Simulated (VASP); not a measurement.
# Li2Ge (a cell with a defect) in VASP: further runs

One crystal, Li2Ge (a cell with a defect), is run at these levels: PBE; tasks: single point, molecular dynamics.

Program: VASP 6.6.1. These are calculated values, not measurements. Logs are shortened: lines on timing, memory, paths and dates and some standing lists are left out, and cuts for length are marked.

**1. The crystal as given**

The cell holds a defect, 6 atoms: a = 4.283 Å, b = 4.374 Å, c = 6.518 Å, α = 70.62°, β = 108.34°, γ = 118.85°.

The cell was built by a generator and needn't be a form met in nature.

**2. Single point, PBE**

Input file INCAR:

```
SYSTEM = Li2Ge
PREC = Accurate
ENCUT = 520
EDIFF = 1E-7
ISMEAR = 0
SIGMA = 0.1
LREAL = .False.
LASPH = .True.
NELM = 100
ALGO = Fast
ISIF = 2
LWAVE = .False.
LCHARG = .False.
GGA = PE
NBANDS = 29
```

Input file KPOINTS:

```
Automatic mesh
0
Gamma
  4 4 3
  0 0 0
```

Input file POSCAR:

```
Li2Ge
1.0
    4.2825860000      0.0173410000      0.0286310000
   -2.1262750000      3.8228710000      0.0057010000
   -2.0970890000      1.3001530000      6.0334390000
Ge Li
2 4
Direct
    0.3975612295      0.5560776669      0.2467191971
    0.2454784066      0.7060452764      0.7973624236
    0.7960793735      0.1369105392      0.4721358622
    0.7882535371      0.4116955509      0.0887156457
    1.0238320980      0.0658038895     -0.0048248577
    0.5574656704      0.3762960662      0.6704792966
```

Potentials or basis: VASP PAW PBE potentials, release 64 (Ge_d, Li_sv).

Command:

```sh
cat potpaw_PBE.64/Ge_d/POTCAR potpaw_PBE.64/Li_sv/POTCAR > POTCAR
mpirun -np 1 vasp_std > vasp.out
```

OUTCAR:

```text
SYSTEM = Li2Ge
   PREC = Accurate
   ENCUT = 520
   EDIFF = 1E-7
   ISMEAR = 0
   LREAL = .False.
   LASPH = .True.
   NELM = 100
   ISIF = 2
   GGA = PE

 ion  position               nearest neighbor table
   1  0.398  0.556  0.247-   4 2.33   6 2.57   4 2.61   5 2.69   2 2.71
   2  0.245  0.706  0.797-   5 2.49   6 2.52   6 2.57   1 2.71   4 2.72
   3  0.796  0.137  0.472-   4 2.38   6 2.56
   4  0.788  0.412  0.089-   1 2.33   3 2.38   5 2.45   5 2.48   1 2.61   2 2.72
   5  0.024  0.066  0.995-   4 2.45   4 2.48   2 2.49   1 2.69
   6  0.557  0.376  0.670-   2 2.52   3 2.56   2 2.57   1 2.57

  LATTYP: Found a triclinic cell.
 ALAT       =     4.3744051664
 B/A-ratio  =     1.7934431058
 C/A-ratio  =     1.0068398870
 COS(alpha) =     0.0033493501
 COS(beta)  =     0.5240195676
 COS(gamma) =     0.5452258774

  Lattice vectors:

 A1 = (   2.1262750000,  -3.8228710000,  -0.0057010000)
 A2 = (   4.3117720000,  -2.5053770000,   6.0563690000)
 A3 = (  -2.1563110000,  -3.8402120000,  -0.0343320000)

Analysis of symmetry for initial positions (statically):
=====================================================================
 Subroutine PRICEL returns:
 Original cell was already a primitive cell.

 Routine SETGRP: Setting up the symmetry group for a
 triclinic supercell.

 Subroutine GETGRP returns: Found  1 space group operations
 (whereof  1 operations were pure point group operations)
 out of a pool of  2 trial point group operations.

The static configuration has the point symmetry C_1 .

Analysis of symmetry for dynamics (positions and initial velocities):
=====================================================================
 Subroutine PRICEL returns:
 Original cell was already a primitive cell.

 Routine SETGRP: Setting up the symmetry group for a
 triclinic supercell.

 Subroutine GETGRP returns: Found  1 space group operations
 (whereof  1 operations were pure point group operations)
 out of a pool of  2 trial point group operations.

The dynamic configuration has the point symmetry C_1 .

 Subroutine INISYM returns: Found  1 space group operations
 (whereof  1 operations are pure point group operations),
 and found     1 'primitive' translations

----------------------------------------------------------------------------------------

                                     Primitive cell

  volume of cell :      99.1190

  direct lattice vectors                    reciprocal lattice vectors
     4.282586000  0.017341000  0.028631000     0.232625918  0.129307155  0.052991034
    -2.126275000  3.822871000  0.005701000    -0.000680003  0.261289610 -0.056541965
    -2.097089000  1.300153000  6.033439000    -0.001103257 -0.000860505  0.165544917

  length of vectors
     4.282716812  4.374405166  6.518478831     0.271372820  0.267338206  0.165550830

  position of ions in fractional coordinates (direct lattice)
     0.397561229  0.556077667  0.246719197
     0.245478407  0.706045276  0.797362424
     0.796079373  0.136910539  0.472135862
     0.788253537  0.411695551  0.088715646
     0.023832098  0.065803890  0.995175142
     0.557465670  0.376296066  0.670479297

  ion indices of the primitive-cell ions
   primitive index   ion index
                 1           1
                 2           2
                 3           3
                 4           4
                 5           5
                 6           6

----------------------------------------------------------------------------------------

 KPOINTS: Automatic mesh

Automatic generation of k-mesh.
 Grid dimensions read from file:
 generate k-points for:    4    4    3

 Generating k-lattice:

  Cartesian coordinates                     Fractional coordinates (reciprocal lattice)
     0.058156479  0.032326789  0.013247758     0.250000000 -0.000000000  0.000000000
    -0.000170001  0.065322403 -0.014135491     0.000000000  0.250000000  0.000000000
    -0.000367752 -0.000286835  0.055181639     0.000000000  0.000000000  0.333333333

  Length of vectors
     0.067843205  0.066834552  0.055183610

  Shift w.r.t. Gamma in fractional coordinates (k-lattice)
     0.000000000  0.000000000  0.000000000

 Subroutine IBZKPT returns following result:
 ===========================================

 Found     26 irreducible k-points:

 Following reciprocal coordinates:
            Coordinates               Weight
  0.000000  0.000000  0.000000      1.000000
  0.250000  0.000000  0.000000      2.000000
  0.500000  0.000000  0.000000      1.000000
  0.000000  0.250000 -0.000000      2.000000
  0.250000  0.250000 -0.000000      2.000000
  0.500000  0.250000 -0.000000      2.000000
[... 16 lines left out ...]
  0.000000 -0.250000  0.333333      2.000000
  0.250000 -0.250000  0.333333      2.000000
 [... further k-points ...]
   k-points           NKPTS =     26   k-points in BZ     NKDIM =     26   number of bands    NBANDS=     29
   number of dos      NEDOS =    301   number of ions     NIONS =      6
   total plane-waves  NPLWV =  55296
   dimension x,y,z NGX =    32 NGY =   36 NGZ =   48
   dimension x,y,z NGXF=    64 NGYF=   72 NGZF=   96
   ions per type =               2   4
   NGX,Y,Z   is equivalent  to a cutoff of  12.42, 13.68, 12.24 a.u.
   NGXF,Y,Z  is equivalent  to a cutoff of  24.84, 27.36, 24.48 a.u.
 SYSTEM =  Li2Ge
   PREC   = accura    normal or accurate (medium, high low for compatibility)
   ISTART =      0    job   : 0-new  1-cont  2-samecut
   ICHARG =      2    charge: 1-file 2-atom 10-const
   ISPIN  =      1    spin polarized calculation?
   LNONCOLLINEAR =      F non collinear calculations
   LSORBIT =      F    spin-orbit coupling
   LASPH  =      T    aspherical Exc in radial PAW
   ENCUT  =  520.0 eV  38.22 Ry    6.18 a.u.   7.96  8.13 12.12*2*pi/ulx,y,z
   NELM   =    100;   NELMIN=  2; NELMDL= -5     # of ELM steps
   EDIFF  = 0.1E-06   stopping-criterion for ELM
   LREAL  =      F    real-space projection
   EDIFFG = 0.1E-05   stopping-criterion for IOM
   NSW    =      0    number of steps for IOM
   IBRION =     -1    ionic relax: 0-MD 1-quasi-New 2-CG
   NFREE  =      0    steps in history (QN), initial steepest desc. (CG)
   ISIF   =      2    stress and relaxation
   ISYM   =      2    0-nonsym 1-usesym 2-fastsym
   POTIM  = 0.5000    time-step for ionic-motion
   TEBEG  =    0.0;   TEEND  =   0.0 temperature during run
   PSTRESS=    0.0 pullay stress
   NELECT =      40.0000    total number of electrons
   NUPDOWN=      -1.0000    fix difference up-down
   EMIN   =  10.00;   EMAX   =-10.00  energy-range for DOS
   EFERMI =   0.00;   METHOD = LEGACY
   ISMEAR =     0;   SIGMA  =   0.10  broadening in eV -4-tet -1-fermi 0-gaus
   EFERMI_NEDOS =   21; number of points for ismear=-14 and -15
   IALGO  =     68    algorithm
   IMIX   =      4    mixing-type and parameters
     AMIX     =   0.40;   BMIX     =  1.00
     AMIX_MAG =   1.60;   BMIX_MAG =  1.00
  volume/ion in A,a.u.               =      16.52       111.48
  Fermi-wavevector in a.u.,A,eV,Ry     =   1.209788  2.286167 19.913304  1.463587
  Thomas-Fermi vector in A             =   2.345354
   LORBIT       =      0    0 simple, 1 ext, 2 COOP (PROOUT), +10 PAW based schemes
   GGA     = PE    functional components
   LHFCALC =     F    Hartree Fock is set to
   AEXX    =    0.0000 exact exchange contribution
   IVDW    =     0    specifies the selected vdW correction
   LEPSILON=     F    determine dielectric tensor
   LRPA    =     F    only Hartree local field effects (RPA)
 non-spin polarized calculation
 RMM-DIIS sequential band-by-band and
 Gauss-broadening in eV      SIGMA  =   0.10
  energy-cutoff  :      520.00
  volume of cell :       99.12
 maximum number of plane-waves:      2682
   NGX = 15   NGY = 17   NGZ = 25

 number of electron      39.9999993 magnetization

 Free energy of the ion-electron system (eV)
  ---------------------------------------------------
  ext. energy  EPLUGINS =         0.00000000
  ---------------------------------------------------
  free energy    TOTEN  =       -17.59857015 eV

  energy without entropy =      -17.58128017  energy(sigma->0) =      -17.58992516

 E-fermi :   2.7984     XC(G=0):  -9.0086

 val. band max:        2.7664719938   @ k =   0.2500   0.0000   0.3333
 cond. band min:       2.8045385685   @ k =   0.2500  -0.2500   0.3333
 fundamental gap:      0.0380665747
 Fermi energy:         2.7983678929

 k-point     1 :       0.0000    0.0000    0.0000
  band No.  band energies     occupation
      1     -43.4292      2.00000
      2     -42.9892      2.00000
      3     -42.9169      2.00000
      4     -42.8814      2.00000
      5     -20.9977      2.00000
      6     -20.9680      2.00000
[... 21 lines left out ...]
     28       8.2534      0.00000
     29       9.9949      0.00000

 k-point     2 :       0.2500    0.0000    0.0000
  band No.  band energies     occupation
      1     -43.4290      2.00000
      2     -42.9858      2.00000
      3     -42.9203      2.00000
      4     -42.8815      2.00000
      5     -20.9972      2.00000
      6     -20.9682      2.00000
[... 21 lines left out ...]
     28       9.9718      0.00000
     29      10.0922      0.00000

 k-point     3 :       0.5000    0.0000    0.0000
  band No.  band energies     occupation
      1     -43.4288      2.00000
      2     -42.9820      2.00000
      3     -42.9240      2.00000
      4     -42.8815      2.00000
      5     -20.9966      2.00000
      6     -20.9683      2.00000
[... 21 lines left out ...]
     28      10.7475      0.00000
     29      11.4322      0.00000

 k-point     4 :       0.0000    0.2500   -0.0000
  band No.  band energies     occupation
      1     -43.4290      2.00000
      2     -42.9808      2.00000
      3     -42.9254      2.00000
      4     -42.8814      2.00000
      5     -20.9972      2.00000
      6     -20.9683      2.00000
[... 597 lines left out ...]
     28      10.0415      0.00000
     29      11.1015      0.00000

 k-point    23 :       0.0000   -0.2500    0.3333
  band No.  band energies     occupation
      1     -43.4290      2.00000
      2     -42.9810      2.00000
      3     -42.9255      2.00000
      4     -42.8812      2.00000
      5     -20.9969      2.00000
      6     -20.9689      2.00000
[... 21 lines left out ...]
     28       9.0468      0.00000
     29      10.0318      0.00000

 k-point    24 :       0.2500   -0.2500    0.3333
  band No.  band energies     occupation
      1     -43.4289      2.00000
      2     -42.9810      2.00000
      3     -42.9254      2.00000
      4     -42.8813      2.00000
      5     -20.9966      2.00000
      6     -20.9690      2.00000
[... 21 lines left out ...]
     28       9.3541      0.00000
     29      10.2948      0.00000

 [... further k-points ...]

------------------------ aborting loop because EDIFF is reached ----------------------------------------

  FORCE on cell =-STRESS in cart. coord.  units (eV):
  Direction    XX          YY          ZZ          XY          YZ          ZX
  --------------------------------------------------------------------------------------
  -------------------------------------------------------------------------------------
  Total        1.5072307      1.0514514     -0.2278916      0.1598344     -0.0631542      0.0593302
  in kB       24.3631501     16.9958498     -3.6836806      2.5835922     -1.0208355      0.9590241
  external PRESSURE =      12.5584397 kB  Pullay stress =       0.0000000 kB

 VOLUME and BASIS-vectors are now :
 -----------------------------------------------------------------------------
  energy-cutoff  :      520.00
  volume of cell :       99.12
      direct lattice vectors                 reciprocal lattice vectors
     4.282586000  0.017341000  0.028631000     0.232625918  0.129307155  0.052991034
    -2.126275000  3.822871000  0.005701000    -0.000680003  0.261289610 -0.056541965
    -2.097089000  1.300153000  6.033439000    -0.001103257 -0.000860505  0.165544917

 POSITION                                       TOTAL-FORCE (eV/Angst)
 -----------------------------------------------------------------------------------
      0.00282      2.45348      1.50312         0.608877      0.745214     -0.542166
     -2.12210      3.74007      4.82189         0.425164      0.409310      0.838692
      2.12806      1.15104      2.87218         0.170694     -0.233094      0.463381
      2.31434      1.70287      0.56018        -0.964082     -0.591227     -0.707039
     -2.12482      1.54585      6.00539         0.167729     -0.656652      0.060492
      0.18123      2.31992      4.06340        -0.408382      0.326449     -0.113360
 -----------------------------------------------------------------------------------
    total drift:                               -0.000126      0.000138     -0.001713

  FREE ENERGIE OF THE ION-ELECTRON SYSTEM (eV)
  ---------------------------------------------------
  free  energy   TOTEN  =       -17.5985701529 eV

  energy  without entropy=      -17.5812801734  energy(sigma->0) =      -17.58992516
```

Run time: 3.2 min. Hardware: 1 thread of Intel Xeon 6975P-C (Granite Rapids), shared host; peak memory 0.25 GiB.

What came out:

- Free energy: -17.5986 eV
- Largest force: 1.334 eV/Å
- Band gap on the k mesh: none (metal or under the smearing width)

Forces on the atoms (eV/Å):
```
Ge   0.609  0.745 -0.542
Ge   0.425  0.409  0.839
Li   0.171 -0.233  0.463
Li  -0.964 -0.591 -0.707
Li   0.168 -0.657  0.060
Li  -0.408  0.326 -0.113
```

Levels at points of the mesh, in eV from the Fermi level:
```
           k point  band 17  band 18  band 19  band 20  band 21  band 22  band 23  band 24
(0.00, 0.00, 0.00)    -2.96     0.03     0.29     1.42     1.85     3.02     3.43     3.75
(0.50, 0.00, 0.00)    -3.10    -2.23    -1.17    -0.80     0.09     1.91     3.10     3.45
(0.00, 0.50, 0.00)    -3.19    -2.25    -1.11    -0.80     0.27     2.20     3.22     3.65
(0.50, 0.50, 0.00)    -2.90    -2.24    -1.43    -0.44     1.17     1.81     2.29     3.70
```

Caveat: the k mesh is coarse (spacing up to 0.43 Å⁻¹), so the values aren't converged; the cutoff is under 1.25 times the usual one of these potentials, so pressure, stress and relaxed cells hold a basis-set (Pulay) error.

**3. Single point, PBE**

Input file INCAR:

```
SYSTEM = Li2Ge
ALGO     = Normal         ! electronic algorithm
EDIFF    = 1E-6           ! SCF threshold, eV
ENCUT    = 520            ! plane-wave cutoff, eV
GGA      = PE             ! functional
ISIF     = 2              ! what is computed and relaxed
ISMEAR   = 0              ! smearing method
LASPH    = .True.         ! aspherical terms in the spheres
LCHARG   = .False.        ! write CHGCAR
LREAL    = .False.        ! projectors in reciprocal space
LWAVE    = .False.        ! write WAVECAR
NBANDS   = 29             ! bands
NELM     = 100            ! most SCF steps
PREC     = Accurate       ! precision mode
SIGMA    = 0.1            ! smearing width, eV
```

Input file KPOINTS:

```
k-points
0
Gamma
  4 4 3
  0 0 0
```

Input file POSCAR:

```
Li2Ge
1.0
    4.2825860000      0.0173410000      0.0286310000
   -2.1262750000      3.8228710000      0.0057010000
   -2.0970890000      1.3001530000      6.0334390000
Ge Li
2 4
Direct
    0.4155295229      0.5921248862      0.2510644875
    0.2358793633      0.6975428153      0.7886598085
    0.7848335406      0.0321935365      0.4624190110
    0.7088399107      0.3595660606      0.0265732890
    1.0614971166      0.0353737111     -0.0095616098
    0.5256323185      0.3477287689      0.6695341114
```

Potentials or basis: VASP PAW PBE potentials, release 64 (Ge_d, Li_sv).

Command:

```sh
cat potpaw_PBE.64/Ge_d/POTCAR potpaw_PBE.64/Li_sv/POTCAR > POTCAR
mpirun -np 1 vasp_std > vasp.out
```

Run time: 38 s. Hardware: 1 thread of Intel Xeon 6975P-C (Granite Rapids), shared host; peak memory 0.25 GiB.

Results (log left out):

```
Free energy            : -17.5759 eV
Largest force          : 1.849 eV/Å
Band gap on the k mesh : none (metal or under the smearing width)
```

Forces in eV/Å, atoms in the order of the input:
```
Ge   0.037 -0.747 -1.691
Ge   0.555  0.016  1.023
Li   0.001  0.853  0.621
Li  -0.021 -0.014  0.692
Li  -0.514 -0.339  0.122
Li  -0.058  0.232 -0.768
```

Levels at points of the mesh, in eV from the Fermi level:
| k point | band 16 | band 17 | band 18 | band 19 | band 20 | band 21 | band 22 | band 23 | band 24 | band 25 |
| --- | --- | --- | --- | --- | --- | --- | --- | --- | --- | --- |
| (0.00, 0.00, 0.00) | -6.79 | -2.89 | 0.17 | 0.53 | 1.12 | 1.81 | 2.91 | 3.29 | 3.61 | 3.90 |
| (0.50, 0.00, 0.00) | -6.39 | -3.04 | -2.14 | -1.18 | -0.96 | 0.28 | 2.05 | 2.86 | 3.29 | 6.29 |
| (0.00, 0.50, 0.00) | -6.36 | -3.20 | -2.38 | -1.05 | -0.67 | 0.45 | 2.35 | 3.20 | 3.53 | 6.13 |
| (0.50, 0.50, 0.00) | -6.60 | -2.91 | -2.32 | -1.47 | -0.48 | 1.27 | 1.78 | 2.34 | 3.95 | 4.74 |

Caveat: the k mesh is coarse (spacing up to 0.43 Å⁻¹), so the values aren't converged; the cutoff is under 1.25 times the usual one of these potentials, so pressure, stress and relaxed cells hold a basis-set (Pulay) error.

(Continued in part 2 of 2.)
